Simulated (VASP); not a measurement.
All values below come from PBE GGA, VASP's PBE PAW potentials (set 64) (plane waves; VASP 6.6.1).

VASP ran on this input.

File POSCAR:
```
EuS
1
    0.0000000000     2.9850000000     2.9850000000
    2.9850000000     0.0000000000     2.9850000000
    2.9850000000     2.9850000000     0.0000000000
Eu S
1 1
Direct
  0.0000000000   0.0000000000   0.0000000000
  0.5000000000   0.5000000000   0.5000000000
```

INCAR:
```
# general
SYSTEM   = EuS
PREC     = Accurate
ENCUT    = 400
LREAL    = .FALSE.   # projection in real space or not
LASPH    = .TRUE.
KSPACING = 0.35
KGAMMA   = .FALSE.

# electronic loop
EDIFF    = 1E-6   # SCF stop (eV)
NELM     = 100
ALGO     = Normal
LMAXMIX  = 6

# smearing
ISMEAR   = 0   # Gaussian
SIGMA    = 0.05

# functional
GGA      = PE   # PBE

# ions
ISIF     = 2   # forces and stress, cell fixed

# output
LWAVE    = .FALSE.
LCHARG   = .FALSE.
```

POTCAR, in this order: Eu_2 S (PBE.64 set). Program: vasp_std.

The run wrote:

### OSZICAR
```
       N       E                     dE             d eps       ncg     rms          rms(c)
DAV:   1     0.589572241722E+02    0.58957E+02   -0.51519E+03   664   0.910E+02
DAV:   2    -0.579116246840E+01   -0.64748E+02   -0.60575E+02   945   0.266E+02
DAV:   3    -0.108548485560E+02   -0.50637E+01   -0.50232E+01  1032   0.569E+01
DAV:   4    -0.109136473179E+02   -0.58799E-01   -0.58671E-01   978   0.562E+00
DAV:   5    -0.109153495136E+02   -0.17022E-02   -0.17013E-02  1003   0.879E-01    0.123E+01
DAV:   6    -0.105985219967E+02    0.31683E+00   -0.96460E-01  1000   0.563E+00    0.875E+00
DAV:   7    -0.106121187758E+02   -0.13597E-01   -0.16325E-01  1088   0.265E+00    0.328E+00
DAV:   8    -0.106170754339E+02   -0.49567E-02   -0.20435E-02   917   0.985E-01    0.169E-01
DAV:   9    -0.106174917178E+02   -0.41628E-03   -0.89461E-04   866   0.261E-01    0.128E-01
DAV:  10    -0.106178381368E+02   -0.34642E-03   -0.54104E-04   843   0.167E-01    0.789E-02
DAV:  11    -0.106178226232E+02    0.15514E-04   -0.11621E-04  1016   0.644E-02    0.227E-02
DAV:  12    -0.106178231557E+02   -0.53252E-06   -0.40845E-06   946   0.174E-02
   1 F= -.10617823E+02 E0= -.10617823E+02  d E =-.232981E-17
```

OUTCAR:
```
------------------------ aborting loop because EDIFF is reached ----------------------------------------
  FORCE on cell =-STRESS in cart. coord.  units (eV):
  Direction    XX          YY          ZZ          XY          YZ          ZX
  --------------------------------------------------------------------------------------
  Total       -0.8159822     -0.8159822     -0.8159822      0.0000000      0.0000000      0.0000000
  in kB      -24.5769647    -24.5769647    -24.5769647      0.0000000      0.0000000      0.0000000
  external PRESSURE =     -24.5769647 kB  Pullay stress =       0.0000000 kB
  volume of cell :       53.19
      direct lattice vectors                 reciprocal lattice vectors
     0.000000000  2.985000000  2.985000000    -0.167504188  0.167504188  0.167504188
     2.985000000  0.000000000  2.985000000     0.167504188 -0.167504188  0.167504188
     2.985000000  2.985000000  0.000000000     0.167504188  0.167504188 -0.167504188
  FREE ENERGIE OF THE ION-ELECTRON SYSTEM (eV)
  ---------------------------------------------------
  free  energy   TOTEN  =       -10.6178231557 eV

  energy  without entropy=      -10.6178231557  energy(sigma->0) =      -10.61782316
```
(Selected blocks of OUTCAR.)

The 4f electrons are frozen in the core of the lanthanide potential, so 4f levels, which can set the real gap, and their magnetism are missing.

The compound is EuS in the rock salt structure. The cell was not relaxed at this level. The run is one of a series of settings (KGAMMA = .FALSE., KSPACING = 0.35, KPOINTS file removed against the base run), some of them coarse on purpose.
